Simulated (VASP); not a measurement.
Computed with LDA (Ceperley-Alder, Perdew-Zunger), VASP's LDA PAW potentials (set 64) (plane waves; VASP 6.6.1).

The input files of a VASP run:

KPOINTS:
```
Automatic mesh
0
Gamma
3 3 3
0 0 0
```

File POSCAR:
```
Mn(GaS2)2
1
   -2.7263550000     2.7263550000     5.1436300000
    2.7263550000    -2.7263550000     5.1436300000
    2.7263550000     2.7263550000    -5.1436300000
Mn Ga S
1 2 4
Direct
  0.2405590000   0.7431720000   0.4901150000
  0.7500560000   0.2575070000   0.5060950000
  0.5033250000   0.5016140000   0.0083030000
  0.3918580000   0.8718030000   0.0142820000
  0.1175950000   0.1506860000   0.4979190000
  0.8549190000   0.3531490000   0.9729290000
  0.6416880000   0.6220680000   0.5103570000
```

INCAR:
```
SYSTEM = Mn(GaS2)2
PREC = Accurate; ENCUT = 300; LREAL = .FALSE.
LASPH = .TRUE.
EDIFF = 1E-6; NELM = 100; ALGO = Normal
LMAXMIX = 4
ISMEAR = -1; SIGMA = 0.01
ISPIN = 2
ISIF = 2
LWAVE = .FALSE.; LCHARG = .FALSE.; LORBIT = 11
```

POTCAR, in this order: Mn_pv Ga_d S (LDA.64 set). Program: vasp_std. The INCAR's line for the spin-polarised start is left out here.

What VASP printed:

File OSZICAR:
```
       N       E                     dE             d eps       ncg     rms          rms(c)
DAV:   1     0.499602663059E+03    0.49960E+03   -0.22949E+04  2484   0.148E+03
DAV:   2     0.311197448608E+02   -0.46848E+03   -0.44711E+03  2423   0.450E+02
DAV:   3    -0.384276345755E+02   -0.69547E+02   -0.68096E+02  2647   0.144E+02
DAV:   4    -0.420919961159E+02   -0.36644E+01   -0.36467E+01  2873   0.366E+01
DAV:   5    -0.421982598321E+02   -0.10626E+00   -0.10620E+00  2645   0.578E+00    0.158E+01
DAV:   6    -0.406617330239E+02    0.15365E+01   -0.23245E+01  2632   0.422E+01    0.179E+01
DAV:   7    -0.397394650325E+02    0.92227E+00   -0.93610E+00  2610   0.283E+01    0.943E+00
DAV:   8    -0.397762769675E+02   -0.36812E-01   -0.83583E-01  2519   0.479E+00    0.469E+00
DAV:   9    -0.397168663169E+02    0.59411E-01   -0.21035E-01  2879   0.434E+00    0.128E+00
DAV:  10    -0.397271048798E+02   -0.10239E-01   -0.52019E-02  2617   0.183E+00    0.488E-01
DAV:  11    -0.397267724292E+02    0.33245E-03   -0.50616E-03  2748   0.535E-01    0.205E-01
DAV:  12    -0.397268188058E+02   -0.46377E-04   -0.89878E-04  2852   0.242E-01    0.117E-01
DAV:  13    -0.397268248849E+02   -0.60791E-05   -0.15027E-04  3046   0.137E-01    0.730E-02
DAV:  14    -0.397268333121E+02   -0.84272E-05   -0.21215E-05  2636   0.699E-02    0.241E-02
DAV:  15    -0.397268346621E+02   -0.13500E-05   -0.85030E-06  2548   0.489E-02    0.727E-03
DAV:  16    -0.397268350058E+02   -0.34370E-06   -0.24462E-06  1926   0.171E-02
   1 F= -.39726835E+02 E0= -.39726835E+02  d E =-.101823E-10  mag=     5.0000
```

OUTCAR:
```
------------------------ aborting loop because EDIFF is reached ----------------------------------------
  FORCE on cell =-STRESS in cart. coord.  units (eV):
  Direction    XX          YY          ZZ          XY          YZ          ZX
  --------------------------------------------------------------------------------------
  Total       -3.4281765     -3.4538918     -3.2973199     -0.3795720     -0.1170031      0.0664620
  in kB      -35.9152785    -36.1846846    -34.5443599     -3.9765845     -1.2257830      0.6962885
  external PRESSURE =     -35.5481076 kB  Pullay stress =       0.0000000 kB
  volume of cell :      152.93
      direct lattice vectors                 reciprocal lattice vectors
    -2.726355000  2.726355000  5.143630000     0.000000000  0.183395046  0.097207614
     2.726355000 -2.726355000  5.143630000     0.183395046  0.000000000  0.097207614
     2.726355000  2.726355000 -5.143630000     0.183395046  0.183395046  0.000000000
 POSITION                                       TOTAL-FORCE (eV/Angst)
 -----------------------------------------------------------------------------------
      2.70653     -0.03407      2.53898         0.122540     -0.083860      0.228300
      0.03693      2.72266      2.57937        -0.411453      0.095255     -0.089908
      0.01797      0.02730      5.12633        -0.099401      0.004981     -0.117394
      1.34744     -1.26956      6.42634         0.131075     -0.226112      0.090744
      1.44772      1.26729     -1.18117        -0.270807      0.479673     -0.394135
      1.28455      4.02055      1.20947         0.274965      0.368946      0.028412
      1.33792      1.44491      3.87521         0.253080     -0.638883      0.253980
 -----------------------------------------------------------------------------------
    total drift:                                0.000933     -0.000673     -0.001013
  FREE ENERGIE OF THE ION-ELECTRON SYSTEM (eV)
  ---------------------------------------------------
  free  energy   TOTEN  =       -39.7268350058 eV

  energy  without entropy=      -39.7268350057  energy(sigma->0) =      -39.72683501

 total charge

# of ion       s       p       d       tot
------------------------------------------
    1        0.268   6.213   4.938  11.419
    2        0.838   0.812  10.068  11.718
    3        0.837   0.795  10.062  11.694
    4        1.329   2.402   0.000   3.732
    5        1.336   2.375   0.000   3.711
    6        1.333   2.395   0.000   3.729
    7        1.335   2.391   0.000   3.726
--------------------------------------------------
tot          7.276  17.384  25.068  49.728

 magnetization (x)

# of ion       s       p       d       tot
------------------------------------------
    1        0.027   0.051   4.069   4.146
    2        0.014   0.020   0.007   0.041
    3        0.013   0.016   0.007   0.036
    4        0.005   0.044   0.000   0.048
    5        0.004   0.040   0.000   0.044
    6        0.004   0.040   0.000   0.044
    7        0.005   0.042   0.000   0.046
--------------------------------------------------
tot          0.071   0.251   4.083   4.405
```
(Selected blocks of OUTCAR.)

At this cut-off the stress carries a Pulay error, which pulls relaxed volumes low. The run has a spin-polarised start. Other spin orders were not tried in this run.

The structure comes from a computed database's Ga2MnS4 entry (I-4); how it stands against other phases isn't given here. The cell was not relaxed at this level, atoms are displaced from their ideal sites. The k-mesh is coarse (spacing up to 0.54 per Å, 2π included), so the numbers may not be converged in it.
